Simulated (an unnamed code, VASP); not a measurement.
**BAs (zigzag BAs ribbon N=4 bare edges): VASP beside the unnamed code**

Wanted: the spread between two codes on one cell, functional and k mesh. Of the first pair: The structure shown is the start of the unnamed-code relaxation below; VASP solves that cell, so the two are compared at the walk's first step.

Calculated with the unnamed code; plane waves, with VASP 6.6.1 beside it; PBE.

## Step 1: Set-up

The cell holds 8 atoms: 4 B and 4 As. Its edges and angles: a = 16.800 Å, b = 7.000 Å, c = 3.395 Å, α = 90.0°, β = 90.0°, γ = 90.0°. Vacuum lies along a and b. The structure's axis is c.

## Step 2: unnamed code: relaxation, PBE

The unnamed code runs on its default PAW (the set named soft_2) files.

The two programs are compared at the cell with which this relaxation starts, whose forces are those of its first step.

input.yaml reads:

```yaml
crystal:
  lattice:
    - [16.8, 0.0, 0.0]
    - [0.0, 7.0, 0.0]
    - [0.0, 0.0, 3.3948195828]
  atoms:
    - { symbol: B, position: [0.208333333, 0.5, 0.0], spin: 0.5 }
    - { symbol: As, position: [0.441666667, 0.5, 0.0] }
    - { symbol: B, position: [0.558333333, 0.5, 0.0] }
    - { symbol: As, position: [0.791666667, 0.5, 0.0], spin: -0.5 }
    - { symbol: As, position: [0.266666667, 0.5, 0.5] }
    - { symbol: B, position: [0.383333333, 0.5, 0.5] }
    - { symbol: As, position: [0.616666667, 0.5, 0.5] }
    - { symbol: B, position: [0.733333333, 0.5, 0.5] }
magnetization:
  spin_polarized: true
kpoints:
  mp_grid: { grid: [1, 1, 24] }
scf:
  occupations: { method: fermi_dirac, width: 0.05 }
hamiltonian:
  xc: pbe
relax:
  cell: { fix: [a, b, alpha, beta, gamma] }
  max_steps: 60
```

Command:

```sh
$ dft run input.yaml --threads 8 --pin off --max-ram 16384MiB --backend cpu --events-out ev --progress --plain --runs-dir out
```

Numbers of over 12 decimals in the logs are rounded to 6 here.

What it wrote:

```text
Engine: dft, aarch64-unknown-linux-gnu
Pseudopotentials: kind: paw
Pseudopotential: B, paw, valence charge 3, recommended cutoff 420 eV (normal), B.paw
Pseudopotential: As, paw, valence charge 15, recommended cutoff 420 eV (normal), As.paw
Functional definition: PBE
  parameter kappa = 0.804
  parameter beta = 0.066725
  exchange = pbe_x(kappa = kappa, mu = beta*pi^2/3)
  correlation = pbe_c(beta = beta)
Crystal: 8 atoms, lattice volume = 399.231 Å³
Basis set: ecut = 420 eV, 7789 PW (Γ), exchange–correlation on 240×96×48 points (8 copies of the dense FFT grid, shifted against one another)
Bands: 45, of which v1, the nominal top of the filled ones, is band 36 counted from 1 (35 counted from 0)
Symmetry: 4 space group operations
Space group: Pmm2 (ITA 25), of the structure as read, at distance tolerance 7.4e-5 Å
Magnetic group: BNS 25.57 (UNI 155), of the structure as read, at distance tolerance 7.4e-5 Å
k-points: 13 of 24
Non-local potential: B, projectors of the file, l = 0: 2, l = 1: 2, l = 2: 1
Non-local potential: As, projectors of the file, l = 0: 2, l = 1: 2, l = 2: 3, l = 3: 1
PAW form: soft (Blöchl's): semilocal exchange-correlation on the pseudo side does not see the compensation charge
PAW one-centre angular grid: B, 110 points (default); XC on 64 Gauss nodes
PAW one-centre angular grid: As, 590 points (default); XC on 64 Gauss nodes
Initial density: superposition of atomic densities (neutral atoms: chi_scale 0, normalization atom)
Starting moments: Σ|m| = 1 μB on 2 of 8 sites
Starting magnetic order: compensated ferrimagnet; no operation exchanges its spin sublattices
Initial wavefunctions: pseudopotential atomic-orbital guess
Functional: x = pbe(κ = 0.804, μ = 0.219515), c = pbe(β = 0.066725)
SCF iter   1: F=—  HF=-20044.397202 eV  |F-HF|=—  |Δ(HF+E_count)|=         —  Δρ=2.21e-2 (↑2.17e-2 ↓2.21e-2)  dr2=9.63e0  dr2_m=3.81e-1  M=0.752 μB ∫|m|=0.834 μB  β_m=0.30  ethr=3.10e-3  ⟨swp⟩=6.5  Hψ=4579  notcnv=0  defer=2
preconditioner: auto → LDOS  [metal: Δε(μ)=0.027 eV  Ē_g=9.186 eV  σ=0.050 eV  W_gap=0.13  n_scr=48 (ndim 8)  ℏωp=10.5 eV  f_vac=0.539  D(μ)=2.96/eV (n_scr^D=12)]
spin=Collinear: LDOS preconditioning applied to the charge; magnetization (m = ρ↑ − ρ↓) channel mixes plain (no charge-response kernel on spin).
SCF iter   2: F=—  HF=-20042.524274 eV  |F-HF|=—  |Δ(HF+E_count)|=    1.87e0  Δρ=1.30e-2 (↑1.29e-2 ↓1.30e-2)  dr2=2.38e0  dr2_m=2.05e-1  M=0.773 μB ∫|m|=0.934 μB  β_m=0.30  ethr=3.10e-3  ⟨swp⟩=3.0  Hψ=2015  notcnv=0  defer=46
SCF iter   3: F=—  HF=-20042.039098 eV  |F-HF|=—  |Δ(HF+E_count)|=   4.85e-1  Δρ=7.80e-3 (↑7.80e-3 ↓7.27e-3)  dr2=6.17e-1  dr2_m=1.18e-1  M=0.803 μB ∫|m|=1.079 μB  β_m=0.30  ethr=3.10e-3  ⟨swp⟩=3.6  Hψ=2041  notcnv=0  defer=46
SCF iter   4: F=—  HF=-20041.982353 eV  |F-HF|=—  |Δ(HF+E_count)|=   5.67e-2  Δρ=4.53e-3 (↑4.53e-3 ↓4.21e-3)  dr2=5.89e-2  dr2_m=6.06e-2  M=0.798 μB ∫|m|=1.095 μB  β_m=0.30  ethr=8.56e-4  ⟨swp⟩=3.4  Hψ=1854  notcnv=0  defer=59
SCF iter   5: F=—  HF=-20042.010430 eV  |F-HF|=—  |Δ(HF+E_count)|=   2.81e-2  Δρ=3.21e-3 (↑3.21e-3 ↓2.92e-3)  dr2=1.32e-2  dr2_m=3.23e-2  M=0.800 μB ∫|m|=1.114 μB  β_m=0.30  ethr=8.18e-5  ⟨swp⟩=2.3  Hψ=1721  notcnv=0  defer=59
SCF iter   6: F=—  HF=-20042.028824 eV  |F-HF|=—  |Δ(HF+E_count)|=   1.84e-2  Δρ=2.29e-3 (↑2.29e-3 ↓2.08e-3)  dr2=3.06e-3  dr2_m=1.72e-2  M=0.801 μB ∫|m|=1.127 μB  β_m=0.30  ethr=1.84e-5  ⟨swp⟩=2.2  Hψ=1565  notcnv=0  defer=59
SCF iter   7: F=—  HF=-20042.039756 eV  |F-HF|=—  |Δ(HF+E_count)|=   1.09e-2  Δρ=1.65e-3 (↑1.65e-3 ↓1.54e-3)  dr2=9.95e-4  dr2_m=9.22e-3  M=0.801 μB ∫|m|=1.138 μB  β_m=0.30  ethr=4.25e-6  ⟨swp⟩=2.0  Hψ=1519  notcnv=0  defer=59
Mixer restart at iter 7: flushing history
spin-set hold released at iteration 7 (site moments contracting): the magnetisation degrees of freedom join the quasi-Newton model from the next iteration; the mixer history was flushed
SCF iter   8: F=—  HF=-20042.046576 eV  |F-HF|=—  |Δ(HF+E_count)|=   6.82e-3  Δρ=1.25e-3 (↑1.25e-3 ↓1.12e-3)  dr2=1.13e-3  dr2_m=5.07e-3  M=0.802 μB ∫|m|=1.150 μB  β_m=0.65  ethr=1.38e-6  ⟨swp⟩=2.0  Hψ=1484  notcnv=0  defer=59
SCF iter   9: F=—  HF=-20042.055626 eV  |F-HF|=—  |Δ(HF+E_count)|=   9.05e-3  Δρ=1.36e-4 (↑1.36e-4 ↓1.06e-4)  dr2=2.22e-4  dr2_m=3.93e-5  M=0.797 μB ∫|m|=1.184 μB  β_m=0.81  ethr=1.38e-6  ⟨swp⟩=3.0  Hψ=1907  notcnv=0  defer=59
SCF iter  10: F=—  HF=-20042.055682 eV  |F-HF|=—  |Δ(HF+E_count)|=   5.64e-5  Δρ=4.78e-5 (↑4.78e-5 ↓2.95e-5)  dr2=3.99e-5  dr2_m=3.77e-6  M=0.795 μB ∫|m|=1.190 μB  β_m=0.78  ethr=3.08e-7  ⟨swp⟩=2.0  Hψ=1493  notcnv=0  defer=59
SCF iter  11: F=—  HF=-20042.055757 eV  |F-HF|=—  |Δ(HF+E_count)|=   7.51e-5  Δρ=1.63e-5 (↑1.63e-5 ↓1.60e-5)  dr2=6.26e-6  dr2_m=6.30e-7  M=0.793 μB ∫|m|=1.191 μB  β_m=0.75  ethr=5.54e-8  ⟨swp⟩=2.4  Hψ=1784  notcnv=0  defer=59
[...]
iter 6 did not close the SCF: its close was put off for a magnetic moment that had not settled (scf_convergence_deferred on its scf_iter line)
SCF iter   6: F=-20042.170070 eV  HF=-20042.170070 eV  |F-HF|=1.17e-8  |Δ(HF+E_count)|=   1.35e-7  Δρ=2.04e-6 (↑2.04e-6 ↓1.52e-6)  dr2=1.10e-8  dr2_m=1.11e-8  M=0.854 μB ∫|m|=1.073 μB  β_m=0.78  ethr=3.95e-11  ⟨swp⟩=1.3  Hψ=3438  notcnv=0
SCF iter   7: F=-20042.170070 eV  HF=-20042.170070 eV  |F-HF|=4.60e-9  |Δ(HF+E_count)|=   2.52e-8  Δρ=7.70e-7 (↑7.70e-7 ↓5.26e-7)  dr2=6.95e-9  dr2_m=1.19e-9  M=0.854 μB ∫|m|=1.073 μB  ethr=1.52e-11  ⟨swp⟩=1.1  Hψ=3295  notcnv=0
the starting moments, 1 μB in size (2 sites), cancel, and the state that the SCF closed on does not: its net magnetisation is 8.6e-1 μB in size, over 0.1 of its absolute magnetisation of 1.0e0 μB.
SCF 4 converged in 7 iterations: F = -20042.170070 eV  dr2 = 6.95e-9
relax step   4: F+E_penalty+E_count = -20042.17006967 eV  Δ(F+E_penalty+E_count) = -1.020e-3 eV  max|allowed force component| = 1.216e-2 eV/Å  Δτ_max = 0.0068 Å  P = +0.131 GPa  Ω = 395.062 Å³  energy of the carried Pulay correction = +6.937e-4 eV  fix = [a, b, alpha, beta, gamma]  reactions: a +0.009, b +0.387 GPa  (7 SCF iters, dr2 threshold 8.00e-7 eV, accepted)
[...]
relax step   5: F+E_penalty+E_count = -20042.17007441 eV  Δ(F+E_penalty+E_count) = -4.743e-6 eV  max|allowed force component| = 5.384e-4 eV/Å  Δτ_max = 0.0007 Å  P = +0.133 GPa  Ω = 395.067 Å³  energy of the carried Pulay correction = +6.928e-4 eV  fix = [a, b, alpha, beta, gamma]  reactions: a +0.013, b +0.387 GPa  (5 SCF iters, dr2 threshold 9.23e-9 eV, accepted)
[...]
relax step   6: F+E_penalty+E_count = -20042.16939514 eV  Δ(F+E_penalty+E_count) = +6.793e-4 eV  max|allowed force component| = 5.575e-4 eV/Å  Δτ_max = 0.0000 Å  P = +0.131 GPa  Ω = 395.067 Å³  fix = [a, b, alpha, beta, gamma]  reactions: a +0.012, b +0.385 GPa  stress off target by 3.46e-3 GPa on what of the cell is left free  SCF on the basis re-selected at this cell (its energy is not comparable with the rows above)  (5 SCF iters)
basis re-selected at this cell: Δ(F+E_penalty+E_count) = +6.793e-4 eV, ΔP = -0.002 GPa vs the last step (what re-selecting the basis moved, of the pressure what is left beyond the Pulay correction that the steps carried, after the strain that the cell walked since its last selection, with what the two solves' SCF thresholds leave and, on support functions, any second-order correction that the steps lacked; it is no m [...]
SCF converged after 5 iterations
Magnetization: 0.8530 μB (36.4265 up, 35.5735 down)
Absolute magnetization: 1.0773 μB (∫|ρ↑−ρ↓|, with the PAW one-centre terms)
Spin contamination: 0.0848 ħ² per cell (⟨S²⟩ above its minimum at these occupations)
Per-site moments (μB) at R_I (Å): [(0.335354, 0.789922), (-0.000209869, 0.802533), (0.00256322, 0.806738), (-0.00877221, 0.828949), (0.00223899, 0.789922), (0.046577, 0.802533), (-0.00334511, 0.806738), (-0.00748463, 0.811344)]
Free energy (F): -20042.169395 eV
Harris-Foulkes:  -20042.169395 eV  (|F-HF|=1.82e-11)
Internal energy: -20042.154794 eV  (E = F + TS)
E sigma→0 (E₀):  -20042.162094 eV
Entropy (-TS):   -0.014601 eV (-1.825 meV/atom)
Fermi energy:    -0.999752 eV
--- Per-component energies (eV) ---
  E_band       = -1642.181380
  E_kinetic    = 591.893361
  E_local      = -19088.760864  (includes V_loc(G=0)·N_el)
  E_nonlocal   = -2629.797547
  E_hartree    = 9515.291538
  E_xc         = -436.647750
  E_vxc        = -457.742957  (∫ρ·V_xc dr)
  E_paw        = -7658.733589  (= ΣΔE_a)
  E_vpaw       = 911.643550  (= ΣTr[D̂ρ^β])
  E_aug_tail   = 0.000018  (compensation charges beyond the density's cutoff)
  E_ewald      = -335.399961
  E_smearing   = -0.014601  (= −TS)
  E_closure    = -0.000000  (closes the sum)
  Σ components = -20042.169395   (vs F -20042.169395, Δ=0.00e0)
--- Forces (eV/Å), atoms counted from 1 ---
  atom   1  B      0.00017475     0.00000000    -0.00000000
  atom   2  As    -0.00025145     0.00000000     0.00000000
  atom   3  B      0.00022442    -0.00000000    -0.00000000
  atom   4  As     0.00021949    -0.00000000    -0.00000000
  atom   5  As    -0.00015255     0.00000000     0.00000000
  atom   6  B     -0.00020340     0.00000000     0.00000000
  atom   7  As     0.00055462     0.00000000    -0.00000000
  atom   8  B     -0.00055627    -0.00000000     0.00000000
  max |Σ_I F_I| component: 9.62e-6 eV/Å
--- Stress (GPa, compression-positive) ---
        0.011542       0.000000      -0.000000
        0.000000       0.384807       0.000000
       -0.000000       0.000000      -0.003464
  P = ⅓ Tr σ = 0.1310 GPa (1.310 kbar)
--- Relaxed structure (5 steps of the walk, 5 accepted, 1 SCFs on fresh bases) ---
  F+E_penalty+E_count = -20042.16939514 eV   max|allowed force component| = 5.575e-4 eV/Å   (the final SCF, on the basis selected at the relaxed cell)
  cell:  # Å, volume = 395.0671 Å³
    - [16.8, 0, 0]
    - [0, 7.0, 0]
    - [0, 0, 3.359414]
  atoms:
    - { symbol: B, position: [0.208667, 0.500000, 0] }
    - { symbol: As, position: [0.440137, 0.500000, 0.0] }
    - { symbol: B, position: [0.556847, 0.500000, 0.0] }
    - { symbol: As, position: [0.799215, 0.500000, 0.0] }
    - { symbol: As, position: [0.263405, 0.500000, 0.500000] }
    - { symbol: B, position: [0.381704, 0.500000, 0.500000] }
    - { symbol: As, position: [0.616474, 0.500000, 0.500000] }
    - { symbol: B, position: [0.733551, 0.500000, 0.500000] }
```

Elapsed: 36 s, on 8 threads of Arm Neoverse V1, shared host; peak memory 1.2 GiB.

(Continued in part 2 of 2.)

[Lines on the potential files, build, host, timing and source positions are cut from VASP's logs without a mark.]

[Logs are printed without paths, hosts, clocks, repeated set-up lines and the standing remarks that a program may print on its own settings, such as how far it seeks lower states.]

[Hosts, paths, dates, database ids (printed as entryN), source tags and the programs' standing remarks are cut or masked in the printed files.]

[VASP runs that did not converge can be left out without a line of their own.]
